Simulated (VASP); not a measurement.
# H18SO8 in VASP: notebook

Runs on H18SO8. Level: PBE+D3(BJ). Tasks: single point.

Everything below comes from runs of VASP 6.6.1. Logs are shortened: lines on timing, memory, paths and dates and some standing lists are left out, and cuts for length are marked.

**1. Starting point**

The cell holds a amorphous, 27 atoms: a = 6.694 Å, b = 6.694 Å, c = 6.694 Å, α = 90.00°, β = 90.00°, γ = 90.00°.

The cell was built by a generator and needn't be a form met in nature.

**2. Single point, PBE+D3(BJ)**

The input, INCAR:

```
SYSTEM = H18SO8
PREC     = Accurate       ! precision mode
ENCUT    = 520            ! plane-wave cutoff, eV
EDIFF    = 1E-6           ! SCF threshold, eV
ISMEAR   = -1             ! smearing method
SIGMA    = 0.05           ! smearing width, eV
LREAL    = Auto         
LASPH    = .True.         ! aspherical terms in the spheres
NELM     = 100            ! most SCF steps
ALGO     = Normal         ! electronic algorithm
ISIF     = 2              ! what is computed and relaxed
LWAVE    = .False.        ! write WAVECAR
LCHARG   = .False.        ! write CHGCAR
GGA      = PE             ! functional
IVDW     = 12             ! dispersion correction
NBANDS   = 55             ! bands
```

The input, KPOINTS:

```
regular mesh
0
Gamma
  1 1 1
  0 0 0
```

The input, POSCAR:

```
H18SO8
1.0
    6.6943300000      0.0000000000      0.0000000000
    0.0000000000      6.6943300000      0.0000000000
    0.0000000000      0.0000000000      6.6943300000
O H S
8 18 1
Direct
    0.3455416639      0.6448049963      0.2894930621
    0.6097861190      0.9337087565      0.1487954006
    0.9425224492      0.6506137924      0.3362414331
    0.8235283378      0.7189430377      0.8866214034
    0.8865413224     -0.0148887253      0.5578970715
    0.6578603518      0.3465757993      0.6830941013
    0.4347304660      0.7526869891      0.6831616343
    0.5324007078      0.3370881381      0.0924269837
    0.4225175335      0.7542341812      0.2255352789
    0.4022830591      0.5235478322      0.2267220926
    0.7078028245      0.9360032540      0.2567085374
    0.6840632616      0.8618843332      0.0392614761
    1.0869872938      0.6438068866      0.3031570095
    0.8756741548      0.6181993952      0.2107061587
    0.8601367214      0.8167805864      0.7825229543
    0.7397343896      0.6251363705      0.8121634805
    1.0145757511      0.0463609422      0.5931973808
    0.9176857482     -0.1324352385      0.4716286938
    0.6046239155      0.4271400712      0.5749655370
    0.7264865129      0.2342545570      0.6186438019
    0.4095186378      0.8945109254      0.6996609842
    0.3871256657      0.7179469270      0.5479338853
    0.5690657723      0.3555891218     -0.0486080329
    0.5678718914      0.1957997359      0.1189535494
    0.0363310115      0.3774992706      0.8687235835
    0.2710251433      0.2585116532      0.9991843595
    0.0948700941      0.1910043109      0.9224763794
```

Potentials or basis: VASP PAW PBE potentials, release 64 (O, H, S).

On the command line:

```sh
cat potpaw_PBE.64/O/POTCAR potpaw_PBE.64/H/POTCAR potpaw_PBE.64/S/POTCAR > POTCAR
mpirun -np 1 vasp_gam > vasp.out
```

OUTCAR:

```text
SYSTEM = H18SO8
   PREC = Accurate
   ENCUT = 520
   EDIFF = 1E-6
   ISMEAR = -1
   LREAL = Auto
   LASPH = .True.
   NELM = 100
   ISIF = 2
   GGA = PE
   IVDW = 12
 IVDW          = 12

 ion  position               nearest neighbor table
   1  0.346  0.645  0.289-  10 0.99   9 0.99
   2  0.610  0.934  0.149-  11 0.98  12 1.01
   3  0.943  0.651  0.336-  14 0.98  13 0.99
   4  0.824  0.719  0.887-  16 0.98  15 0.99
   5  0.887  0.985  0.558-  17 0.98  18 1.00
   6  0.658  0.347  0.683-  19 0.97  20 0.98
   7  0.435  0.753  0.683-  21 0.97  22 0.99
   8  0.532  0.337  0.092-  23 0.98  24 0.99
   9  0.423  0.754  0.226-   1 0.99
  10  0.402  0.524  0.227-   1 0.99
  11  0.708  0.936  0.257-   2 0.98
  12  0.684  0.862  0.039-   2 1.01
  13  0.087  0.644  0.303-   3 0.99
  14  0.876  0.618  0.211-   3 0.98
[... 10 lines left out ...]
  25  0.036  0.377  0.869-  27 1.36
  26  0.271  0.259  0.999-  27 1.36
  27  0.095  0.191  0.922-  25 1.36  26 1.36

  LATTYP: Found a simple cubic cell.
 ALAT       =     6.6943300000

  Lattice vectors:

 A1 = (   6.6943300000,   0.0000000000,   0.0000000000)
 A2 = (   0.0000000000,   6.6943300000,   0.0000000000)
 A3 = (   0.0000000000,   0.0000000000,   6.6943300000)

Analysis of symmetry for initial positions (statically):
=====================================================================
 Subroutine PRICEL returns:
 Original cell was already a primitive cell.

 Routine SETGRP: Setting up the symmetry group for a
 simple cubic supercell.

 Subroutine GETGRP returns: Found  1 space group operations
 (whereof  1 operations were pure point group operations)
 out of a pool of 48 trial point group operations.

The static configuration has the point symmetry C_1 .

Analysis of symmetry for dynamics (positions and initial velocities):
=====================================================================
 Subroutine PRICEL returns:
 Original cell was already a primitive cell.

 Routine SETGRP: Setting up the symmetry group for a
 simple cubic supercell.

 Subroutine GETGRP returns: Found  1 space group operations
 (whereof  1 operations were pure point group operations)
 out of a pool of 48 trial point group operations.

The dynamic configuration has the point symmetry C_1 .

 Subroutine INISYM returns: Found  1 space group operations
 (whereof  1 operations are pure point group operations),
 and found     1 'primitive' translations

----------------------------------------------------------------------------------------

                                     Primitive cell

  volume of cell :     300.0001

  direct lattice vectors                    reciprocal lattice vectors
     6.694330000  0.000000000  0.000000000     0.149380147  0.000000000  0.000000000
     0.000000000  6.694330000  0.000000000     0.000000000  0.149380147  0.000000000
     0.000000000  0.000000000  6.694330000     0.000000000  0.000000000  0.149380147

  length of vectors
     6.694330000  6.694330000  6.694330000     0.149380147  0.149380147  0.149380147

  position of ions in fractional coordinates (direct lattice)
     0.345541664  0.644804996  0.289493062
     0.609786119  0.933708757  0.148795401
     0.942522449  0.650613792  0.336241433
     0.823528338  0.718943038  0.886621403
     0.886541322  0.985111275  0.557897072
     0.657860352  0.346575799  0.683094101
[... 19 lines left out ...]
     0.271025143  0.258511653  0.999184359
     0.094870094  0.191004311  0.922476379

  ion indices of the primitive-cell ions
   primitive index   ion index
                 1           1
                 2           2
                 3           3
                 4           4
                 5           5
                 6           6
[... 19 lines left out ...]
                26          26
                27          27

----------------------------------------------------------------------------------------

 KPOINTS: regular mesh

Automatic generation of k-mesh.
 Grid dimensions read from file:
 generate k-points for:    1    1    1

 Generating k-lattice:

  Cartesian coordinates                     Fractional coordinates (reciprocal lattice)
     0.149380147  0.000000000  0.000000000     1.000000000  0.000000000  0.000000000
     0.000000000  0.149380147  0.000000000     0.000000000  1.000000000  0.000000000
     0.000000000  0.000000000  0.149380147     0.000000000  0.000000000  1.000000000

  Length of vectors
     0.149380147  0.149380147  0.149380147

  Shift w.r.t. Gamma in fractional coordinates (k-lattice)
     0.000000000  0.000000000  0.000000000

 Subroutine IBZKPT returns following result:
 ===========================================

 Found      1 irreducible k-points:

 Following reciprocal coordinates:
            Coordinates               Weight
  0.000000  0.000000  0.000000      1.000000
   k-points           NKPTS =      1   k-points in BZ     NKDIM =      1   number of bands    NBANDS=     55
   number of dos      NEDOS =    301   number of ions     NIONS =     27
   total plane-waves  NPLWV = 125000
   dimension x,y,z NGX =    50 NGY =   50 NGZ =   50
   dimension x,y,z NGXF=   100 NGYF=  100 NGZF=  100
   ions per type =               8  18   1
   NGX,Y,Z   is equivalent  to a cutoff of  12.42, 12.42, 12.42 a.u.
   NGXF,Y,Z  is equivalent  to a cutoff of  24.83, 24.83, 24.83 a.u.
 SYSTEM =  H18SO8
   PREC   = accura    normal or accurate (medium, high low for compatibility)
   ISTART =      0    job   : 0-new  1-cont  2-samecut
   ICHARG =      2    charge: 1-file 2-atom 10-const
   ISPIN  =      1    spin polarized calculation?
   LNONCOLLINEAR =      F non collinear calculations
   LSORBIT =      F    spin-orbit coupling
   LASPH  =      T    aspherical Exc in radial PAW
   ENCUT  =  520.0 eV  38.22 Ry    6.18 a.u.  12.45 12.45 12.45*2*pi/ulx,y,z
   NELM   =    100;   NELMIN=  2; NELMDL= -5     # of ELM steps
   EDIFF  = 0.1E-05   stopping-criterion for ELM
   LREAL  =      T    real-space projection
   EDIFFG = 0.1E-04   stopping-criterion for IOM
   NSW    =      0    number of steps for IOM
   IBRION =     -1    ionic relax: 0-MD 1-quasi-New 2-CG
   NFREE  =      0    steps in history (QN), initial steepest desc. (CG)
   ISIF   =      2    stress and relaxation
   ISYM   =      2    0-nonsym 1-usesym 2-fastsym
   POTIM  = 0.5000    time-step for ionic-motion
   TEBEG  =    0.0;   TEEND  =   0.0 temperature during run
   PSTRESS=    0.0 pullay stress
   NELECT =      72.0000    total number of electrons
   NUPDOWN=      -1.0000    fix difference up-down
   EMIN   =  10.00;   EMAX   =-10.00  energy-range for DOS
   EFERMI =   0.00;   METHOD = LEGACY
   ISMEAR =    -1;   SIGMA  =   0.05  broadening in eV -4-tet -1-fermi 0-gaus
   EFERMI_NEDOS =   21; number of points for ismear=-14 and -15
   IALGO  =     38    algorithm
   IMIX   =      4    mixing-type and parameters
     AMIX     =   0.40;   BMIX     =  1.00
     AMIX_MAG =   1.60;   BMIX_MAG =  1.00
  volume/ion in A,a.u.               =      11.11        74.98
  Fermi-wavevector in a.u.,A,eV,Ry     =   1.017369  1.922549 14.082573  1.035040
  Thomas-Fermi vector in A             =   2.150766
   LORBIT       =      0    0 simple, 1 ext, 2 COOP (PROOUT), +10 PAW based schemes
   GGA     = PE    functional components
   LHFCALC =     F    Hartree Fock is set to
   AEXX    =    0.0000 exact exchange contribution
   IVDW    =    12    specifies the selected vdW correction
   LEPSILON=     F    determine dielectric tensor
   LRPA    =     F    only Hartree local field effects (RPA)
 non-spin polarized calculation
  energy-cutoff  :      520.00
  volume of cell :      300.00
 maximum number of plane-waves:      4061
 NGX is ok and might be reduce to    50
   NGX = 25   NGY = 25   NGZ = 25

 number of electron      72.0000012 magnetization

 Free energy of the ion-electron system (eV)
  ---------------------------------------------------
  ext. energy  EPLUGINS =         0.00000000
  ---------------------------------------------------
  free energy    TOTEN  =      -128.33400068 eV

  energy without entropy =     -128.33400068  energy(sigma->0) =     -128.33400068

 E-fermi :  -1.6330     XC(G=0):  -6.6511

 val. band max:       -2.8730250939   @ k =   0.0000   0.0000   0.0000
 cond. band min:       1.1633564921   @ k =   0.0000   0.0000   0.0000
 fundamental gap:      4.0363815860
 Fermi energy:        -1.6329703424

 k-point     1 :       0.0000    0.0000    0.0000
  band No.  band energies     occupation
      1     -22.6224      2.00000
      2     -22.3541      2.00000
      3     -22.2323      2.00000
      4     -22.0479      2.00000
      5     -21.8568      2.00000
      6     -21.8001      2.00000
[... 40 lines left out ...]
     47       6.0972      0.00000
     48       6.4255      0.00000
 [bands above 48 left out]

------------------------ aborting loop because EDIFF is reached ----------------------------------------

 Edisp (eV)   -0.98348

 E8    (eV) :    -0.2150

  FORCE on cell =-STRESS in cart. coord.  units (eV):
  Direction    XX          YY          ZZ          XY          YZ          ZX
  --------------------------------------------------------------------------------------
  -------------------------------------------------------------------------------------
  Total       0.91757    -1.62373    -0.29000     0.62749    -0.41031     0.78526
  in kB       4.90035    -8.67169    -1.54878     3.35117    -2.19132     4.19373
  external pressure =       -1.77 kB  Pullay stress =        0.00 kB

 VOLUME and BASIS-vectors are now :
 -----------------------------------------------------------------------------
  energy-cutoff  :      520.00
  volume of cell :      300.00
      direct lattice vectors                 reciprocal lattice vectors
     6.694330000  0.000000000  0.000000000     0.149380147  0.000000000  0.000000000
     0.000000000  6.694330000  0.000000000     0.000000000  0.149380147  0.000000000
     0.000000000  0.000000000  6.694330000     0.000000000  0.000000000  0.149380147

 POSITION                                       TOTAL-FORCE (eV/Angst)
 -----------------------------------------------------------------------------------
      2.31317      4.31654      1.93796         0.022001      0.016287     -0.063259
      4.08211      6.25055      0.99609         0.063924      0.043962      0.069449
      6.30956      4.35542      2.25091        -0.017176      0.018533     -0.077791
      5.51297      4.81284      5.93534        -0.011687     -0.000729      0.091002
      5.93480      6.59466      3.73475        -0.017898      0.076709      0.094165
      4.40393      2.32009      4.57286         0.023131     -0.040202      0.009058
[... 19 lines left out ...]
      1.81433      1.73056      6.68887        -0.024181     -0.026375     -0.030430
      0.63509      1.27865      6.17536        -0.032644      0.126450     -0.047807
 -----------------------------------------------------------------------------------
    total drift:                               -0.000077     -0.006895     -0.000350

  FREE ENERGIE OF THE ION-ELECTRON SYSTEM (eV)
  ---------------------------------------------------
  free  energy   TOTEN  =      -129.3174855435 eV

  energy  without entropy=     -129.3174855435  energy(sigma->0) =     -129.31748554
```

It took 45 s on 1 thread of Intel Xeon Platinum 8488C (Sapphire Rapids), shared host; peak memory 0.33 GiB.

Results:

```
Free energy                : -129.3175 eV
Pressure                   : -0.2 GPa
Largest force              : 0.264 eV/Å
Band gap on the k mesh     : 4.04 eV, direct
Dispersion energy per atom : -0.036 eV
```

Forces in eV/Å, atoms in the order of the input:
```
O    0.022  0.016 -0.063
O    0.064  0.044  0.069
O   -0.017  0.019 -0.078
O   -0.012 -0.001  0.091
O   -0.018  0.077  0.094
O    0.023 -0.040  0.009
O   -0.044 -0.136 -0.059
O   -0.056  0.021 -0.014
H   -0.007  0.098  0.052
H    0.028 -0.149 -0.042
H   -0.020  0.075  0.123
H   -0.027 -0.081 -0.116
H    0.085  0.000  0.058
H    0.056  0.089  0.040
H    0.030  0.128 -0.050
H   -0.057 -0.040  0.058
H    0.001  0.028  0.031
H   -0.038 -0.196 -0.173
H   -0.061  0.088 -0.037
H    0.041 -0.067  0.056
H   -0.019  0.055  0.009
H    0.025  0.026  0.015
H    0.028  0.034 -0.068
H   -0.018 -0.064  0.055
H    0.046 -0.124  0.018
H   -0.024 -0.026 -0.030
S   -0.033  0.126 -0.048
```

Levels at points of the mesh, in eV from the valence-band top:
```tsv
k point	band 34	band 35	band 36	band 37	band 38	band 39
(0.00, 0.00, 0.00)	-0.98	-0.67	0.00	4.04	5.91	6.84
```

**3. Single point, PBE+D3(BJ)**

The input, INCAR:

```
SYSTEM = H18SO8
PREC     = Accurate       ! precision mode
ENCUT    = 520            ! plane-wave cutoff, eV
EDIFF    = 1E-7           ! SCF threshold, eV
ISMEAR   = -1             ! smearing method
SIGMA    = 0.05           ! smearing width, eV
LREAL    = Auto         
LASPH    = .True.         ! aspherical terms in the spheres
NELM     = 100            ! most SCF steps
ALGO     = Fast           ! electronic algorithm
ISIF     = 2              ! what is computed and relaxed
LWAVE    = .False.        ! write WAVECAR
LCHARG   = .True.         ! write CHGCAR
GGA      = PE             ! functional
IVDW     = 12             ! dispersion correction
LELF     = .True.         ! ELF
LVHAR    = .True.       
NBANDS   = 55             ! bands
```

KPOINTS is that of step 2.

The input, POSCAR:

```
H18SO8
1.0
    6.6943300000      0.0000000000      0.0000000000
    0.0000000000      6.6943300000      0.0000000000
    0.0000000000      0.0000000000      6.6943300000
O H S
8 18 1
Direct
    0.3569438614      0.6317286420      0.3166410978
    0.6253052957      0.9356425512      0.1450779988
    0.9492361446      0.6622918201      0.3024499838
    0.8511083260      0.7169798919      0.8726937573
    0.8591748539     -0.0225713402      0.5343925382
    0.6345668648      0.3701640045      0.6749891326
    0.4238064153      0.7546087510      0.6887022301
    0.5608776382      0.3527910934      0.0886123032
    0.4261068695      0.7536825941      0.2456855279
    0.4235375310      0.5125830367      0.2589803610
    0.7246430935      0.8765477650      0.2280437325
    0.6329386212      0.8560677469      0.0153114651
    1.0992436883      0.6461288882      0.3273217783
    0.9320723657      0.6347461210      0.1655580170
    0.8727236333      0.8415479966      0.7874425073
    0.7608528411      0.6449487850      0.8007672164
    0.9918393626      0.0417218751      0.5475379911
    0.8968335890     -0.1316636616      0.4379228392
    0.4960317164      0.3665041909      0.6262912046
    0.6994127866      0.2615198235      0.5966093694
    0.4038193516      0.8930393333      0.7177865447
    0.4096899914      0.7336507164      0.5403677440
    0.5581141055      0.3399294627     -0.0609919141
    0.5737392689      0.2193348700      0.1439576477
    0.0450829284      0.3501321267      0.8536328505
    0.2788180445      0.2629837489      0.9768565338
    0.1057910202      0.1680377274      0.9293536470
```

Potentials or basis: VASP PAW PBE potentials, release 64 (O, H, S).

On the command line:

```sh
cat potpaw_PBE.64/O/POTCAR potpaw_PBE.64/H/POTCAR potpaw_PBE.64/S/POTCAR > POTCAR
mpirun -np 1 vasp_gam > vasp.out
```

Wall time 44 s (1 thread of Intel Xeon Platinum 8488C (Sapphire Rapids), shared host); peak memory 0.35 GiB.

Results (log left out):

```yaml
Free_energy: -128.2209 eV
Pressure: -0.5 GPa
Largest_force: 4.457 eV/Å
Band_gap_on_the_k_mesh: 4.03 eV, direct
Dispersion_energy_per_atom: -0.036 eV
```

Forces on the atoms (eV/Å):
```
O    0.771  1.729 -0.864
O   -1.768 -0.350 -1.616
O    1.423  0.292  2.214
O    2.589  3.290  1.528
O    1.143  0.414 -0.064
O   -0.263 -0.941 -0.605
O    0.162 -0.681 -0.417
O   -0.588  0.526 -0.494
H   -0.731 -1.679  0.705
H    0.121  0.185 -0.427
H    1.002 -0.418  0.511
H    0.498  0.708  1.192
H   -1.078  0.065 -0.451
H   -0.278 -0.245 -1.999
H   -0.169 -1.383  0.528
H   -2.660 -2.301 -2.265
H   -0.629  0.052  0.198
H   -0.361 -0.248  0.197
H    0.375  0.353  0.083
H   -0.140  0.404  0.510
H   -0.274  0.735 -0.024
H    0.023 -0.047  0.922
H    0.546  0.074  0.923
H    0.326 -0.583 -0.253
H   -0.135 -0.615  0.187
H    0.017 -0.302  0.221
S    0.079  0.967 -0.439
```

Stress tensor (GPa, compression positive):
```
 0.08  0.05  1.61
 0.05 -1.64  1.02
 1.61  1.02  0.14
```

Levels at points of the mesh, in eV from the valence-band top:
| k point | band 33 | band 34 | band 35 | band 36 | band 37 | band 38 | band 39 | band 40 |
| --- | --- | --- | --- | --- | --- | --- | --- | --- |
| (0.00, 0.00, 0.00) | -0.75 | -0.71 | -0.25 | 0.00 | 4.03 | 5.69 | 6.63 | 7.12 |

As with any semilocal functional, this PBE gap is likely too small.

(Continued in part 2 of 2.)
